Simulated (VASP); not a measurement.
VASP runs on Gd (space group P6_3/mmc) share one base input (PBE GGA, plane waves, VASP's PBE PAW potentials (set 64)) and change the settings named in each case.

INCAR:
```
# general
SYSTEM   =  Gd
PREC     =  Accurate
ENCUT    =  300   # plane-wave cut-off (eV)
LREAL    =  .FALSE.   # projection in real space or not
LASPH    =  .TRUE.

# electronic loop
EDIFF    =  1E-6
NELM     =  100
ALGO     =  Normal   # blocked Davidson
LMAXMIX  =  6

# smearing
ISMEAR   =  0   # Gaussian
SIGMA    =  0.1

# functional
GGA      =  PE   # PBE

# spin
ISPIN    =  2   # spin-polarised
MAGMOM   =  7.0 7.0

# ions
ISIF     =  2   # forces and stress, cell fixed

# output
LWAVE    =  .FALSE.
LCHARG   =  .FALSE.
LORBIT   =  11
```

### POSCAR
```
Gd
1
    1.8150000000    -3.1436720000     0.0000000000
    1.8150000000     3.1436720000     0.0000000000
    0.0000000000     0.0000000000     5.7800000000
Gd
2
Direct
  0.3333330000   0.6666670000   0.2500000000
  0.6666670000   0.3333330000   0.7500000000
```

KPOINTS:
```
Automatic mesh
0
Gamma
7 7 4
0 0 0
```

POTCAR, in this order: Gd (PBE.64 set). Program: vasp_std.

```
change                                                                                                                             E(σ→0) (eV/atom)  pressure (GPa)    −TS (eV)
---------------------------------------------------------------------------------------------------------------------------------  ----------------  --------------  ----------
base run                                                                                                                                   -11.6217            1.50     -0.0198
GGA = PS                                                                                                                                   -11.9514      (withheld)  (withheld)
GGA_COMPAT = .FALSE., ISPIN removed, LNONCOLLINEAR = .TRUE., LSORBIT = .TRUE., MAGMOM = 0.0 0.0 7.0 0.0 0.0 7.0, program vasp_ncl          -12.2495      (withheld)  (withheld)
KPOINTS 3×3×2 Γ-centred mesh                                                                                                               -11.6255           -1.05     -0.0190
```

**Question.** Fill in the missing entries.

**Answer.** 
- GGA_COMPAT = .FALSE., ISPIN removed, LNONCOLLINEAR = .TRUE., LSORBIT = .TRUE., MAGMOM = 0.0 0.0 7.0 0.0 0.0 7.0, program vasp_ncl, pressure (GPa): 0.30
- GGA_COMPAT = .FALSE., ISPIN removed, LNONCOLLINEAR = .TRUE., LSORBIT = .TRUE., MAGMOM = 0.0 0.0 7.0 0.0 0.0 7.0, program vasp_ncl, −TS (eV): -0.0213
- GGA = PS, pressure (GPa): -2.53
- GGA = PS, −TS (eV): -0.0192

Energies of different potentials or functionals have different zeros.  At 300 eV the pressure can carry a Pulay error.

Left out are runs that ran out of time, are held back, or changed the cell or the kind of run, fixed moments of cells without a moment, rows past the twelfth, gaps on odd meshes, pressures of charged cells and columns that move by less than the noise.

The structure is a typed Gd crystal. The cell was not relaxed at this level.
